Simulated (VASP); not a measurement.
# MgSiBi2 (alpha-NaFeO2 type (invented)) (R-3m) in VASP: single point with PBE

Aim: the single point of MgSiBi2 (alpha-NaFeO2 type (invented)) with PBE.

All numbers are computed with VASP 6.6.1; they aren't measurements. Logs are shortened: lines on timing, memory, paths and dates and some standing lists are left out, and cuts for length are marked.

## Step 1: The cell of the first run

Symmetry: R-3m, No. 166, trigonal system. The conventional cell has a = 4.035 Å, b = 4.035 Å, c = 23.074 Å, α = 90.00°, β = 90.00°, γ = 120.00°. Mg (site symmetry -3m) has 6 Bi at 3.16 Å and 6 Mg at 4.03 Å within 4.2 Å. Si (site symmetry -3m) has 6 Bi at 2.89 Å within 3.8 Å. Bi (site symmetry 3m) has 3 Si at 2.89 Å and 3 Mg at 3.16 Å within 3.8 Å.

## Step 2: Single point, PBE

INCAR reads:

```
  ALGO = Fast
  EDIFF = 1E-6
  ENCUT = 520
  GGA = PE
  ISIF = 2
  ISMEAR = 0
  LASPH = T
  LCHARG = T
  LELF = T
  LREAL = F
  LVHAR = T
  LWAVE = F
  NBANDS = 26
  NELM = 100
  PREC = Accurate
  SIGMA = 0.1
```

KPOINTS reads:

```
k-points
0
Gamma
  12 12 12
```

POSCAR reads:

```
MgSiBi2
1.0
    2.0172959993      1.1646863882      7.6914396953
   -2.0172959993      1.1646863882      7.6914396953
    0.0000000000     -2.3293727764      7.6914396953
Mg Si Bi
1 1 2
Direct
    1.0000000000      0.0000000000      0.0000000000
    0.5000000000      0.5000000000      0.5000000000
    0.2410682849      0.2410682849      0.2410682849
    0.7589317151      0.7589317151      0.7589317151
```

Potentials or basis: VASP PAW PBE potentials, release 64 (Mg, Si, Bi_d).

Run with:

```console
cat potpaw_PBE.64/Mg/POTCAR potpaw_PBE.64/Si/POTCAR potpaw_PBE.64/Bi_d/POTCAR > POTCAR
mpirun -np 1 vasp_std > vasp.out
```

OUTCAR:

```text
EDIFF = 1E-6
   ENCUT = 520
   GGA = PE
   ISIF = 2
   ISMEAR = 0
   LASPH = T
   LREAL = F
   NELM = 100
   PREC = Accurate

 ion  position               nearest neighbor table
   1  0.000  0.000  0.000-   4 3.16   3 3.16   4 3.16   4 3.16   3 3.16   3 3.16
   2  0.500  0.500  0.500-   3 2.89   4 2.89   3 2.89   3 2.89   4 2.89   4 2.89
   3  0.241  0.241  0.241-   2 2.89   2 2.89   2 2.89   1 3.16   1 3.16   1 3.16
   4  0.759  0.759  0.759-   2 2.89   2 2.89   2 2.89   1 3.16   1 3.16   1 3.16

  LATTYP: Found a trigonal (rhomboedric) cell.
 ALAT       =     8.0364309316
 COS(alpha) =     0.8739790303

  Lattice vectors:

 A1 = (   2.0172959993,   1.1646863882,   7.6914396953)
 A2 = (  -2.0172959993,   1.1646863882,   7.6914396953)
 A3 = (   0.0000000000,  -2.3293727764,   7.6914396953)

Analysis of symmetry for initial positions (statically):
=====================================================================
 Subroutine PRICEL returns:
 Original cell was already a primitive cell.

 Routine SETGRP: Setting up the symmetry group for a
 trigonal (rhombohedral) supercell.

 Subroutine GETGRP returns: Found 12 space group operations
 (whereof 12 operations were pure point group operations)
 out of a pool of 12 trial point group operations.

The static configuration has the point symmetry D_3d.

Analysis of symmetry for dynamics (positions and initial velocities):
=====================================================================
 Subroutine PRICEL returns:
 Original cell was already a primitive cell.

 Routine SETGRP: Setting up the symmetry group for a
 trigonal (rhombohedral) supercell.

 Subroutine GETGRP returns: Found 12 space group operations
 (whereof 12 operations were pure point group operations)
 out of a pool of 12 trial point group operations.

The dynamic configuration has the point symmetry D_3d.

 Subroutine INISYM returns: Found 12 space group operations
 (whereof 12 operations are pure point group operations),
 and found     1 'primitive' translations

----------------------------------------------------------------------------------------

                                     Primitive cell

  volume of cell :     108.4270

  direct lattice vectors                    reciprocal lattice vectors
     2.017295999  1.164686388  7.691439695     0.247856537  0.143100038  0.043338224
    -2.017295999  1.164686388  7.691439695    -0.247856537  0.143100038  0.043338224
     0.000000000 -2.329372776  7.691439695     0.000000000 -0.286200076  0.043338224

  length of vectors
     8.036430932  8.036430932  8.036430932     0.289462753  0.289462753  0.289462753

  position of ions in fractional coordinates (direct lattice)
     0.000000000  0.000000000  0.000000000
     0.500000000  0.500000000  0.500000000
     0.241068285  0.241068285  0.241068285
     0.758931715  0.758931715  0.758931715

  ion indices of the primitive-cell ions
   primitive index   ion index
                 1           1
                 2           2
                 3           3
                 4           4

----------------------------------------------------------------------------------------

 KPOINTS: k-points

Automatic generation of k-mesh.
 Grid dimensions read from file:
 generate k-points for:   12   12   12

 Generating k-lattice:

  Cartesian coordinates                     Fractional coordinates (reciprocal lattice)
     0.020654711  0.011925003  0.003611519     0.083333333  0.000000000 -0.000000000
    -0.020654711  0.011925003  0.003611519     0.000000000  0.083333333 -0.000000000
     0.000000000 -0.023850006  0.003611519    -0.000000000 -0.000000000  0.083333333

  Length of vectors
     0.024121896  0.024121896  0.024121896

  Shift w.r.t. Gamma in fractional coordinates (k-lattice)
     0.000000000  0.000000000  0.000000000

 Subroutine IBZKPT returns following result:
 ===========================================

 Found    189 irreducible k-points:

 Following reciprocal coordinates:
            Coordinates               Weight
  0.000000  0.000000  0.000000      1.000000
  0.083333 -0.000000  0.000000      6.000000
  0.166667 -0.000000  0.000000      6.000000
  0.250000  0.000000  0.000000      6.000000
  0.333333 -0.000000  0.000000      6.000000
  0.416667 -0.000000  0.000000      6.000000
[... 16 lines left out ...]
  0.500000  0.166667  0.000000     12.000000
 -0.416667  0.166667  0.000000     12.000000
 [... further k-points ...]
   k-points           NKPTS =    189   k-points in BZ     NKDIM =    189   number of bands    NBANDS=     26
   number of dos      NEDOS =    301   number of ions     NIONS =      4
   total plane-waves  NPLWV = 216000
   dimension x,y,z NGX =    60 NGY =   60 NGZ =   60
   dimension x,y,z NGXF=   120 NGYF=  120 NGZF=  120
   ions per type =               1   1   2
   NGX,Y,Z   is equivalent  to a cutoff of  12.41, 12.41, 12.41 a.u.
   NGXF,Y,Z  is equivalent  to a cutoff of  24.82, 24.82, 24.82 a.u.
 SYSTEM =  unknown system
   PREC   = accura    normal or accurate (medium, high low for compatibility)
   ISTART =      0    job   : 0-new  1-cont  2-samecut
   ICHARG =      2    charge: 1-file 2-atom 10-const
   ISPIN  =      1    spin polarized calculation?
   LNONCOLLINEAR =      F non collinear calculations
   LSORBIT =      F    spin-orbit coupling
   LASPH  =      T    aspherical Exc in radial PAW
   ENCUT  =  520.0 eV  38.22 Ry    6.18 a.u.  14.94 14.94 14.94*2*pi/ulx,y,z
   NELM   =    100;   NELMIN=  2; NELMDL= -5     # of ELM steps
   EDIFF  = 0.1E-05   stopping-criterion for ELM
   LREAL  =      F    real-space projection
   EDIFFG = 0.1E-04   stopping-criterion for IOM
   NSW    =      0    number of steps for IOM
   IBRION =     -1    ionic relax: 0-MD 1-quasi-New 2-CG
   NFREE  =      0    steps in history (QN), initial steepest desc. (CG)
   ISIF   =      2    stress and relaxation
   ISYM   =      2    0-nonsym 1-usesym 2-fastsym
   POTIM  = 0.5000    time-step for ionic-motion
   TEBEG  =    0.0;   TEEND  =   0.0 temperature during run
   PSTRESS=    0.0 pullay stress
   NELECT =      36.0000    total number of electrons
   NUPDOWN=      -1.0000    fix difference up-down
   EMIN   =  10.00;   EMAX   =-10.00  energy-range for DOS
   EFERMI =   0.00;   METHOD = LEGACY
   ISMEAR =     0;   SIGMA  =   0.10  broadening in eV -4-tet -1-fermi 0-gaus
   EFERMI_NEDOS =   21; number of points for ismear=-14 and -15
   IALGO  =     68    algorithm
   IMIX   =      4    mixing-type and parameters
     AMIX     =   0.40;   BMIX     =  1.00
     AMIX_MAG =   1.60;   BMIX_MAG =  1.00
  volume/ion in A,a.u.               =      27.11       182.93
  Fermi-wavevector in a.u.,A,eV,Ry     =   1.133609  2.142210 17.484420  1.285069
  Thomas-Fermi vector in A             =   2.270312
   LORBIT       =      0    0 simple, 1 ext, 2 COOP (PROOUT), +10 PAW based schemes
   GGA     = PE    functional components
   LHFCALC =     F    Hartree Fock is set to
   AEXX    =    0.0000 exact exchange contribution
   IVDW    =     0    specifies the selected vdW correction
   LEPSILON=     F    determine dielectric tensor
   LRPA    =     F    only Hartree local field effects (RPA)
 non-spin polarized calculation
 RMM-DIIS sequential band-by-band and
 Gauss-broadening in eV      SIGMA  =   0.10
  energy-cutoff  :      520.00
  volume of cell :      108.43
 maximum number of plane-waves:      2948
   NGX = 29   NGY = 29   NGZ = 29

 number of electron      36.0000000 magnetization

 Free energy of the ion-electron system (eV)
  ---------------------------------------------------
  ext. energy  EPLUGINS =         0.00000000
  ---------------------------------------------------
  free energy    TOTEN  =       -13.94282497 eV

  energy without entropy =      -13.92788677  energy(sigma->0) =      -13.93535587

 E-fermi :   5.9937     XC(G=0):  -9.5776

 val. band max:        5.9914248258   @ k =   0.4167   0.3333   0.3333
 cond. band min:       5.9962426037   @ k =   0.4167   0.3333   0.2500
 fundamental gap:      0.0048177779
 Fermi energy:         5.9936549972

 k-point     1 :       0.0000    0.0000    0.0000
  band No.  band energies     occupation
      1     -16.6069      2.00000
      2     -16.6069      2.00000
      3     -16.6015      2.00000
      4     -16.6015      2.00000
      5     -16.5693      2.00000
      6     -16.5693      2.00000
[... 18 lines left out ...]
     25      12.3173      0.00000
     26      12.3236      0.00000

 k-point     2 :       0.0833   -0.0000    0.0000
  band No.  band energies     occupation
      1     -16.6075      2.00000
      2     -16.6048      2.00000
      3     -16.6018      2.00000
      4     -16.5993      2.00000
      5     -16.5704      2.00000
      6     -16.5694      2.00000
[... 18 lines left out ...]
     25      11.6846      0.00000
     26      12.4299      0.00000

 k-point     3 :       0.1667   -0.0000    0.0000
  band No.  band energies     occupation
      1     -16.6093      2.00000
      2     -16.6030      2.00000
      3     -16.5990      2.00000
      4     -16.5938      2.00000
      5     -16.5733      2.00000
      6     -16.5693      2.00000
[... 18 lines left out ...]
     25      11.8038      0.00000
     26      12.2450      0.00000

 k-point     4 :       0.2500    0.0000    0.0000
  band No.  band energies     occupation
      1     -16.6122      2.00000
      2     -16.6051      2.00000
      3     -16.5919      2.00000
      4     -16.5870      2.00000
      5     -16.5770      2.00000
      6     -16.5679      2.00000
[... 18 lines left out ...]
     25      12.0368      0.00000
     26      12.1917      0.00000
[... 496 lines left out ...]
      1     -16.6113      2.00000
      2     -16.6031      2.00000
      3     -16.5881      2.00000
      4     -16.5855      2.00000
      5     -16.5778      2.00000
      6     -16.5726      2.00000
[... 18 lines left out ...]
     25      12.1389      0.00000
     26      12.6187      0.00000

 k-point    23 :       0.5000    0.1667    0.0000
  band No.  band energies     occupation
      1     -16.6122      2.00000
      2     -16.6033      2.00000
      3     -16.5881      2.00000
      4     -16.5826      2.00000
      5     -16.5793      2.00000
      6     -16.5717      2.00000
[... 18 lines left out ...]
     25      11.8640      0.00000
     26      12.0738      0.00000

 k-point    24 :      -0.4167    0.1667    0.0000
  band No.  band energies     occupation
      1     -16.6128      2.00000
      2     -16.6033      2.00000
      3     -16.5883      2.00000
      4     -16.5815      2.00000
      5     -16.5799      2.00000
      6     -16.5715      2.00000
[... 18 lines left out ...]
     25      11.7231      0.00000
     26      12.1448      0.00000

 [... further k-points ...]

------------------------ aborting loop because EDIFF is reached ----------------------------------------

  FORCE on cell =-STRESS in cart. coord.  units (eV):
  Direction    XX          YY          ZZ          XY          YZ          ZX
  --------------------------------------------------------------------------------------
  -------------------------------------------------------------------------------------
  Total       -0.0449775     -0.0449775     -0.0576933      0.0000000      0.0000000      0.0000000
  in kB       -0.6646129     -0.6646129     -0.8525081      0.0000000      0.0000000      0.0000000
  external PRESSURE =      -0.7272447 kB  Pullay stress =       0.0000000 kB

 VOLUME and BASIS-vectors are now :
 -----------------------------------------------------------------------------
  energy-cutoff  :      520.00
  volume of cell :      108.43
      direct lattice vectors                 reciprocal lattice vectors
     2.017295999  1.164686388  7.691439695     0.247856537  0.143100038  0.043338224
    -2.017295999  1.164686388  7.691439695    -0.247856537  0.143100038  0.043338224
     0.000000000 -2.329372776  7.691439695     0.000000000 -0.286200076  0.043338224

 POSITION                                       TOTAL-FORCE (eV/Angst)
 -----------------------------------------------------------------------------------
      0.00000      0.00000      0.00000        -0.000000     -0.000000      0.000000
      0.00000      0.00000     11.53716         0.000000      0.000000      0.000000
      0.00000      0.00000      5.56249        -0.000000      0.000000      0.008377
      0.00000      0.00000     17.51183        -0.000000     -0.000000     -0.008377
 -----------------------------------------------------------------------------------
    total drift:                               -0.000000      0.000000     -0.000000

  FREE ENERGIE OF THE ION-ELECTRON SYSTEM (eV)
  ---------------------------------------------------
  free  energy   TOTEN  =       -13.9428249681 eV

  energy  without entropy=      -13.9278867707  energy(sigma->0) =      -13.93535587
```

It took 20 min on 1 thread of Intel Xeon Platinum 8488C (Sapphire Rapids), shared host; peak memory 0.87 GiB.

What came out:

```
Free energy            : -13.9428 eV
Pressure               : -0.1 GPa
Largest force          : 0.008 eV/Å
Band gap on the k mesh : zero (bands 18 and 19 overlap by 1.85 eV)
```

Forces in eV/Å, atoms in the order of the input:
```
Mg   0.000  0.000  0.000
Si   0.000  0.000  0.000
Bi   0.000  0.000  0.008
Bi   0.000  0.000 -0.008
```

Levels at points of the mesh, in eV from the Fermi level:
| k point | band 14 | band 15 | band 16 | band 17 | band 18 | band 19 | band 20 | band 21 | band 22 | band 23 |
| --- | --- | --- | --- | --- | --- | --- | --- | --- | --- | --- |
| (0.00, 0.00, 0.00) | -1.42 | -1.17 | 0.01 | 0.01 | 0.91 | 0.91 | 2.44 | 3.20 | 3.20 | 3.43 |
| (0.50, 0.00, 0.00) | -4.71 | -3.18 | -2.44 | -1.93 | -0.66 | -0.12 | 0.38 | 4.18 | 4.18 | 4.22 |
| (0.50, 0.50, 0.00) | -4.83 | -2.79 | -2.40 | -2.04 | -0.45 | 0.34 | 1.13 | 2.16 | 2.33 | 2.87 |
| (0.50, 0.50, 0.50) | -3.90 | -0.04 | -0.04 | 1.01 | 1.01 | 1.07 | 1.77 | 3.20 | 3.20 | 5.25 |

Caveat: spin-orbit coupling is left out, which moves the levels of the heavy elements.
